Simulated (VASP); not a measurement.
# CuNi4P2Pd9 in VASP: further runs

CuNi4P2Pd9 is run at these levels: PBE; tasks: single point.

Program: VASP 6.6.1. These are calculated values, not measurements. Logs are shortened: lines on timing, memory, paths and dates and some standing lists are left out, and cuts for length are marked.

## Step 1: The cell of the first run

The cell holds a disordered packing, 16 atoms: a = 6.101 Å, b = 6.401 Å, c = 5.973 Å, α = 86.70°, β = 88.82°, γ = 88.13°.

## Step 2: Single point, PBE

File INCAR:

```
ALGO = Normal
EDIFF = 1E-6
ENCUT = 400
GGA = PE
GGA_COMPAT = False
ISIF = 2
ISMEAR = -1
ISYM = -1
LASPH = True
LCHARG = False
LREAL = Auto
LWAVE = False
NBANDS = 90
NELM = 120
PREC = Accurate
SIGMA = 0.2068
```

File KPOINTS:

```
explicit points
1
Reciprocal
  0.25000000   0.25000000   0.25000000 1
```

File POSCAR:

```
CuNi4P2Pd9
1.0
    6.1000500000      0.1012340000      0.0604580000
    0.1012340000      6.3978840000      0.1773740000
    0.0604580000      0.1773740000      5.9702840000
Pd Ni P Cu
9 4 2 1
Direct
    0.5790349625      0.1082922709      0.5162909287
    0.6280779902      0.5444983289      0.1815824531
    0.2821779824      0.2749106645      0.3308063870
    0.6618186991      0.8545975659      0.8812980047
    0.3790883769      0.8594341740      0.2091863298
    0.3645752208      0.3011893774      0.8960157250
    0.5976222070      0.5476781855      0.5940488067
    0.9318936019      0.4631514303      0.8599318818
    0.0881025528      0.0276522650      0.6899942621
    0.6851903243      0.1903270682      0.1149093896
    0.0394971846      0.0355592137      0.0540937080
    0.1215212559      0.6771440162      0.5721867377
    0.9211258350      0.3611956703      0.4808638674
    0.4190214055      0.8285898002      0.6239209921
    0.1126570648      0.6270626756      0.1944028733
    0.8281237022      0.8199767322      0.3499369116
```

Potentials or basis: VASP PAW PBE potentials, release 64 (Pd, Ni, P, Cu).

Command:

```console
cat potpaw_PBE.64/Pd/POTCAR potpaw_PBE.64/Ni/POTCAR potpaw_PBE.64/P/POTCAR potpaw_PBE.64/Cu/POTCAR > POTCAR
mpirun -np 1 vasp_std > vasp.out
```

OUTCAR:

```text
EDIFF = 1E-6
   ENCUT = 400
   GGA = PE
   ISIF = 2
   ISMEAR = -1
   ISYM = -1
   LASPH = True
   LREAL = Auto
   NELM = 120
   PREC = Accurate

 ion  position               nearest neighbor table
   1  0.579  0.108  0.516-  14 2.13   3 2.34  10 2.50  16 2.58  13 2.68   4 2.69   5 2.82   7 2.88
                             6 2.91   9 3.20   9 3.31   2 3.36
   2  0.628  0.544  0.182-  10 2.34  16 2.45   7 2.47   5 2.50   4 2.61   8 2.70  13 2.74   3 2.87
                             6 2.92  15 3.02  15 3.17   1 3.36
   3  0.282  0.275  0.331-   1 2.34  13 2.42  15 2.55   6 2.63  11 2.79  10 2.80   5 2.84   9 2.85
                             2 2.87  12 3.14   7 3.14   6 3.44
   4  0.662  0.855  0.881-  14 2.17   5 2.58   2 2.61  10 2.64   1 2.69   7 2.72  11 2.85   8 2.96
                            16 2.99   9 3.04   6 3.34
   5  0.379  0.859  0.209-  15 2.25  14 2.49   2 2.50  11 2.50   4 2.58   1 2.82   3 2.84  12 2.87
                            16 2.88  10 2.89   7 3.24   6 3.30
   6  0.365  0.301  0.896-  10 2.44   3 2.63   7 2.73  11 2.77   8 2.81   9 2.82   1 2.91   2 2.92
                            15 3.16   5 3.30   4 3.34   3 3.44
   7  0.598  0.548  0.594-  14 2.09  13 2.38   2 2.47  16 2.63   8 2.63   4 2.72   6 2.73   1 2.88
                            12 3.00   3 3.14   5 3.24
   8  0.932  0.463  0.860-  13 2.40  12 2.43  15 2.59   7 2.63   2 2.70  10 2.72   6 2.81   4 2.96
                            11 2.97   9 3.13
   9  0.088  0.028  0.690-  11 2.19  14 2.39  12 2.39  13 2.60   6 2.82   3 2.85  16 3.00   4 3.04
                             8 3.13   1 3.20   1 3.31
  10  0.685  0.190  0.115-   2 2.34  11 2.38   6 2.44   1 2.50   4 2.64   8 2.72   3 2.80  16 2.81
                             5 2.89  13 2.92
  11  0.039  0.036  0.054-   9 2.19  10 2.38   5 2.50  16 2.54  15 2.73   6 2.77   3 2.79   4 2.85
                             8 2.97
  12  0.122  0.677  0.572-  14 2.12  15 2.30  16 2.38   9 2.39   8 2.43  13 2.49   5 2.87   7 3.00
                             3 3.14
  13  0.921  0.361  0.481-   7 2.38   8 2.40   3 2.42  12 2.49   9 2.60  15 2.63   1 2.68   2 2.74
                            10 2.92
  14  0.419  0.829  0.624-   7 2.09  12 2.12   1 2.13   4 2.17   9 2.39   5 2.49
  15  0.113  0.627  0.194-   5 2.25  12 2.30  16 2.31   3 2.55   8 2.59  13 2.63  11 2.73   2 3.02
                             6 3.16   2 3.17
  16  0.828  0.820  0.350-  15 2.31  12 2.38   2 2.45  11 2.54   1 2.58   7 2.63  10 2.81   5 2.88
                             4 2.99   9 3.00

IMPORTANT INFORMATION: All symmetrisations will be switched off!
NOSYMM: (Re-)initialisation of all symmetry stuff for point group C_1.

----------------------------------------------------------------------------------------

                                     Primitive cell

  volume of cell :     232.7304

  direct lattice vectors                    reciprocal lattice vectors
     6.100050000  0.101234000  0.060458000     0.163991124 -0.002550900 -0.001584868
     0.101234000  6.397884000  0.177374000    -0.002550900  0.156470203 -0.004622816
     0.060458000  0.177374000  5.970284000    -0.001584868 -0.004622816  0.167649610

  length of vectors
     6.101189515  6.401142830  5.973224234     0.164018620  0.156559260  0.167720822

  position of ions in fractional coordinates (direct lattice)
     0.579034963  0.108292271  0.516290929
     0.628077990  0.544498329  0.181582453
     0.282177982  0.274910664  0.330806387
     0.661818699  0.854597566  0.881298005
     0.379088377  0.859434174  0.209186330
     0.364575221  0.301189377  0.896015725
     0.597622207  0.547678185  0.594048807
     0.931893602  0.463151430  0.859931882
     0.088102553  0.027652265  0.689994262
     0.685190324  0.190327068  0.114909390
     0.039497185  0.035559214  0.054093708
     0.121521256  0.677144016  0.572186738
     0.921125835  0.361195670  0.480863867
     0.419021405  0.828589800  0.623920992
     0.112657065  0.627062676  0.194402873
     0.828123702  0.819976732  0.349936912

  ion indices of the primitive-cell ions
   primitive index   ion index
                 1           1
                 2           2
                 3           3
                 4           4
                 5           5
                 6           6
                 7           7
                 8           8
                 9           9
                10          10
                11          11
                12          12
                13          13
                14          14
                15          15
                16          16

----------------------------------------------------------------------------------------

 KPOINTS: explicit points

Read explicit list of k-points.

 Found      1 k-points:

 Following reciprocal coordinates:
            Coordinates               Weight
  0.250000  0.250000  0.250000      1.000000
   k-points           NKPTS =      1   k-points in BZ     NKDIM =      1   number of bands    NBANDS=     90
   number of dos      NEDOS =    301   number of ions     NIONS =     16
   total plane-waves  NPLWV =  67200
   dimension x,y,z NGX =    40 NGY =   42 NGZ =   40
   dimension x,y,z NGXF=    80 NGYF=   84 NGZF=   80
   ions per type =               9   4   2   1
   NGX,Y,Z   is equivalent  to a cutoff of  10.90, 10.91, 11.13 a.u.
   NGXF,Y,Z  is equivalent  to a cutoff of  21.80, 21.82, 22.27 a.u.
 SYSTEM =  unknown system
   PREC   = accura    normal or accurate (medium, high low for compatibility)
   ISTART =      0    job   : 0-new  1-cont  2-samecut
   ICHARG =      2    charge: 1-file 2-atom 10-const
   ISPIN  =      1    spin polarized calculation?
   LNONCOLLINEAR =      F non collinear calculations
   LSORBIT =      F    spin-orbit coupling
   LASPH  =      T    aspherical Exc in radial PAW
   ENCUT  =  400.0 eV  29.40 Ry    5.42 a.u.   9.95 10.44  9.74*2*pi/ulx,y,z
   NELM   =    120;   NELMIN=  2; NELMDL= -5     # of ELM steps
   EDIFF  = 0.1E-05   stopping-criterion for ELM
   LREAL  =      T    real-space projection
   EDIFFG = 0.1E-04   stopping-criterion for IOM
   NSW    =      0    number of steps for IOM
   IBRION =     -1    ionic relax: 0-MD 1-quasi-New 2-CG
   NFREE  =      0    steps in history (QN), initial steepest desc. (CG)
   ISIF   =      2    stress and relaxation
   ISYM   =     -1    0-nonsym 1-usesym 2-fastsym
   POTIM  = 0.5000    time-step for ionic-motion
   TEBEG  =    0.0;   TEEND  =   0.0 temperature during run
   PSTRESS=    0.0 pullay stress
   NELECT =     151.0000    total number of electrons
   NUPDOWN=      -1.0000    fix difference up-down
   EMIN   =  10.00;   EMAX   =-10.00  energy-range for DOS
   EFERMI =   0.00;   METHOD = LEGACY
   ISMEAR =    -1;   SIGMA  =   0.21  broadening in eV -4-tet -1-fermi 0-gaus
   EFERMI_NEDOS =   21; number of points for ismear=-14 and -15
   IALGO  =     38    algorithm
   IMIX   =      4    mixing-type and parameters
     AMIX     =   0.40;   BMIX     =  1.00
     AMIX_MAG =   1.60;   BMIX_MAG =  1.00
  volume/ion in A,a.u.               =      14.55        98.16
  Fermi-wavevector in a.u.,A,eV,Ry     =   1.417260  2.678232 27.329002  2.008625
  Thomas-Fermi vector in A             =   2.538508
   LORBIT       =      0    0 simple, 1 ext, 2 COOP (PROOUT), +10 PAW based schemes
   GGA     = PE    functional components
   LHFCALC =     F    Hartree Fock is set to
   AEXX    =    0.0000 exact exchange contribution
   IVDW    =     0    specifies the selected vdW correction
   LEPSILON=     F    determine dielectric tensor
   LRPA    =     F    only Hartree local field effects (RPA)
 non-spin polarized calculation
  energy-cutoff  :      400.00
  volume of cell :      232.73
 maximum number of plane-waves:      4225
 NGX is ok and might be reduce to    40
   NGX = 19   NGY = 21   NGZ = 19

 number of electron     150.9999948 magnetization

 Free energy of the ion-electron system (eV)
  ---------------------------------------------------
  ext. energy  EPLUGINS =         0.00000000
  ---------------------------------------------------
  free energy    TOTEN  =       -81.51104590 eV

  energy without entropy =      -79.21575555  energy(sigma->0) =      -80.36340072

 E-fermi :   8.7881     XC(G=0): -12.3983

 val. band max:        8.7860042073   @ k =   0.2500   0.2500   0.2500
 cond. band min:       8.9711984902   @ k =   0.2500   0.2500   0.2500
 fundamental gap:      0.1851942828
 Fermi energy:         8.7880997760

 k-point     1 :       0.2500    0.2500    0.2500
  band No.  band energies     occupation
      1      -3.5944      2.00000
      2      -2.5765      2.00000
      3       1.8901      2.00000
      4       2.1613      2.00000
      5       2.4181      2.00000
      6       2.7818      2.00000
      7       2.9770      2.00000
      8       3.3451      2.00000
      9       3.6584      2.00000
     10       3.7785      2.00000
     11       3.8225      2.00000
     12       3.9873      2.00000
     13       4.0995      2.00000
     14       4.2203      2.00000
     15       4.2893      2.00000
     16       4.3325      2.00000
     17       4.4288      2.00000
     18       4.5754      2.00000
     19       4.5995      2.00000
     20       4.6494      2.00000
     21       4.7614      2.00000
     22       4.7903      2.00000
     23       4.8658      2.00000
     24       5.0116      2.00000
     25       5.0413      2.00000
     26       5.1886      2.00000
     27       5.2462      2.00000
     28       5.2948      2.00000
     29       5.3772      2.00000
     30       5.4160      2.00000
     31       5.5355      2.00000
     32       5.6092      2.00000
     33       5.6841      2.00000
     34       5.7786      2.00000
     35       5.7953      2.00000
     36       5.8859      2.00000
     37       6.0018      2.00000
     38       6.0110      2.00000
     39       6.1280      1.99999
     40       6.1922      1.99999
     41       6.2440      1.99999
     42       6.2655      1.99999
     43       6.3608      1.99998
     44       6.4008      1.99998
     45       6.4588      1.99997
     46       6.5346      1.99996
     47       6.6047      1.99995
     48       6.7338      1.99990
     49       6.7642      1.99989
     50       6.8312      1.99984
     51       6.9187      1.99976
     52       6.9897      1.99967
     53       7.0735      1.99950
     54       7.1814      1.99916
     55       7.2392      1.99888
     56       7.2969      1.99852
     57       7.3593      1.99800
     58       7.4229      1.99729
     59       7.5529      1.99492
     60       7.6235      1.99286
     61       7.6482      1.99196
     62       7.6774      1.99074
     63       7.7664      1.98580
     64       7.8956      1.97364
     65       7.9255      1.96960
     66       8.0020      1.95629
     67       8.0571      1.94333
     68       8.1427      1.91547
     69       8.1828      1.89835
     70       8.2588      1.85644
     71       8.3118      1.81830
     72       8.3499      1.78542
     73       8.4205      1.71075
     74       8.5013      1.60010
     75       8.5292      1.55535
     76       8.6438      1.33532
     77       8.7860      1.00507
     78       8.9712      0.58412
     79       9.4306      0.08563
     80       9.5514      0.04868
     81       9.8919      0.00957
     82      10.2567      0.00165
     83      10.5972      0.00032
     84      10.8460      0.00010
     85      11.7507      0.00000
     86      12.4263      0.00000
     87      13.0763      0.00000
 [bands above 87 left out]

------------------------ aborting loop because EDIFF is reached ----------------------------------------

  FORCE on cell =-STRESS in cart. coord.  units (eV):
  Direction    XX          YY          ZZ          XY          YZ          ZX
  --------------------------------------------------------------------------------------
  -------------------------------------------------------------------------------------
  Total       14.3011466     14.3799135     17.2446118     -6.2287908     -0.2517709     -1.2377529
  in kB       98.4528494     98.9951012    118.7164371    -42.8806321     -1.7332572     -8.5210160
  external PRESSURE =     105.3881292 kB  Pullay stress =       0.0000000 kB

 VOLUME and BASIS-vectors are now :
 -----------------------------------------------------------------------------
  energy-cutoff  :      400.00
  volume of cell :      232.73
      direct lattice vectors                 reciprocal lattice vectors
     6.100050000  0.101234000  0.060458000     0.163991124 -0.002550900 -0.001584868
     0.101234000  6.397884000  0.177374000    -0.002550900  0.156470203 -0.004622816
     0.060458000  0.177374000  5.970284000    -0.001584868 -0.004622816  0.167649610

 POSITION                                       TOTAL-FORCE (eV/Angst)
 -----------------------------------------------------------------------------------
      3.57432      0.84304      3.13662         3.364918      0.830058      1.096003
      3.89741      3.57943      1.21865         0.060531     -1.479388     -1.551164
      1.76913      1.84609      2.04083        -2.117150      1.945670     -1.292722
      4.17692      5.69093      5.45320         1.991127      0.422660      0.796779
      2.41211      5.57404      1.42426        -0.812545      1.487784      1.031967
      2.30859      2.12281      5.42493        -0.363462      0.010031     -0.699277
      3.73688      3.66985      3.67991        -0.402406     -1.911546      1.592064
      5.78347      3.21006      5.27253         0.782137     -0.630082      1.757089
      0.58194      0.30822      4.12969        -0.302966      0.793006     -2.327078
      4.20591      1.30744      0.76123         0.956937     -1.360553     -0.287822
      0.24780      0.24110      0.33165        -0.451725      0.561200      2.451042
      0.84443      4.44608      3.54357         0.581251     -1.109364     -1.130059
      5.68455      2.48943      2.99065         0.178114     -0.576481     -1.563200
      2.67765      5.45431      3.89729        -2.683157      1.160253      0.298518
      0.76245      4.05776      1.27868        -0.823071     -1.273974     -0.111036
      5.15576      5.39202      2.28473         0.041466      1.130727     -0.061102
 -----------------------------------------------------------------------------------
    total drift:                                0.003697     -0.003900      0.003626

  FREE ENERGIE OF THE ION-ELECTRON SYSTEM (eV)
  ---------------------------------------------------
  free  energy   TOTEN  =       -81.5110458972 eV

  energy  without entropy=      -79.2157555452  energy(sigma->0) =      -80.36340072
```

It took 97 s on 1 thread of Intel Xeon 6975P-C (Granite Rapids), shared host; peak memory 0.25 GiB.

What came out:

```
Free energy            : -81.5110 eV
Pressure               : 10.5 GPa
Largest force          : 3.635 eV/Å
Band gap on the k mesh : zero (an odd number of electrons rules out a gap without spin polarisation)
```

Forces on the atoms (eV/Å):
```
Pd   3.365  0.830  1.096
Pd   0.061 -1.479 -1.551
Pd  -2.117  1.946 -1.293
Pd   1.991  0.423  0.797
Pd  -0.813  1.488  1.032
Pd  -0.363  0.010 -0.699
Pd  -0.402 -1.912  1.592
Pd   0.782 -0.630  1.757
Pd  -0.303  0.793 -2.327
Ni   0.957 -1.361 -0.288
Ni  -0.452  0.561  2.451
Ni   0.581 -1.109 -1.130
Ni   0.178 -0.576 -1.563
P   -2.683  1.160  0.299
P   -0.823 -1.274 -0.111
Cu   0.041  1.131 -0.061
```

Caveat: the atoms stand as in a frame of molecular dynamics. Spin polarisation is off, so any magnetic state and its effect on volume and gap are missing.

## Step 3: Single point, PBE

File INCAR:

```
SYSTEM = CuNi4P2Pd9
ALGO = Normal ; EDIFF = 1E-6
ENCUT = 400 ; GGA = PE
GGA_COMPAT = .False. ; ISIF = 2
ISMEAR = -1 ; ISYM = -1
LASPH = .True. ; LCHARG = .False.
LREAL = Auto ; LWAVE = .False.
NBANDS = 90 ; NELM = 120
PREC = Accurate ; SIGMA = 0.1491
```

KPOINTS is that of step 2.

File POSCAR:

```
CuNi4P2Pd9
1.0
    6.1000500000      0.1012340000      0.0604580000
    0.1012340000      6.3978840000      0.1773740000
    0.0604580000      0.1773740000      5.9702840000
Pd Ni P Cu
9 4 2 1
Direct
    0.5940832837      0.1277106858      0.5650964607
    0.6011949276      0.5243327449      0.1435472686
    0.2662327218      0.2982979192      0.2994672962
    0.7204795983      0.8434409909      0.8630540427
    0.3970610736      0.8936757619      0.2226541714
    0.3951862472      0.2671431052      0.8763466845
    0.5921631391      0.5276561630      0.6103658581
    1.0376099841      0.4854315068      0.8535023204
    0.1145582942      0.0280345043      0.6498996434
    0.6850570264      0.1179323888      0.1237903729
    0.0628745062      0.1026750775      0.0499381343
    0.1357397626      0.6699371365      0.5190751421
    0.8933351065      0.3612554004      0.3993988277
    0.4145343206      0.8131036168      0.6462864485
    0.0712752959      0.6113533523      0.1818681739
    0.7949021090      0.8073025457      0.3732330533
```

Potentials or basis: VASP PAW PBE potentials, release 64 (Pd, Ni, P, Cu).

Command:

```console
cat potpaw_PBE.64/Pd/POTCAR potpaw_PBE.64/Ni/POTCAR potpaw_PBE.64/P/POTCAR potpaw_PBE.64/Cu/POTCAR > POTCAR
mpirun -np 1 vasp_std > vasp.out
```

Run time: 85 s. Hardware: 1 thread of Intel Xeon 6975P-C (Granite Rapids), shared host; peak memory 0.24 GiB.

It converged, with:

```yaml
Free_energy: -81.9409 eV
Pressure: 8.1 GPa
Largest_force: 3.011 eV/Å
Band_gap_on_the_k_mesh: zero (an odd number of electrons rules out a gap without spin polarisation)
```

Forces on the atoms (eV/Å):
```
Pd   0.867 -1.110 -2.661
Pd   0.554 -0.488 -0.374
Pd   1.184  0.672  0.975
Pd   1.359 -0.836  0.438
Pd  -1.422 -0.975  0.651
Pd  -0.558 -0.032  1.575
Pd   0.825 -0.685  0.339
Pd  -1.716 -1.127 -0.091
Pd  -1.110  0.916 -0.134
Ni   1.170  1.660  0.341
Ni  -1.307 -0.895  0.070
Ni   0.208 -0.233 -0.630
Ni   0.010 -0.002 -0.017
P   -0.330  2.059 -0.231
P   -0.139  0.447  0.064
Cu   0.405  0.628 -0.313
```

Stress tensor (GPa, compression positive):
```
 6.91 -2.31 -4.20
-2.31 10.19  0.39
-4.20  0.39  7.32
```

Levels at points of the mesh, in eV from the Fermi level:
```tsv
k point	band 73	band 74	band 75	band 76	band 77	band 78	band 79	band 80
(0.25, 0.25, 0.25)	-0.28	-0.22	-0.16	-0.06	0.07	0.14	0.69	0.81
```

Caveat: the atoms stand as in a frame of molecular dynamics. Spin polarisation is off, so any magnetic state and its effect on volume and gap are missing.

(Part 1 of 2 ends here.)
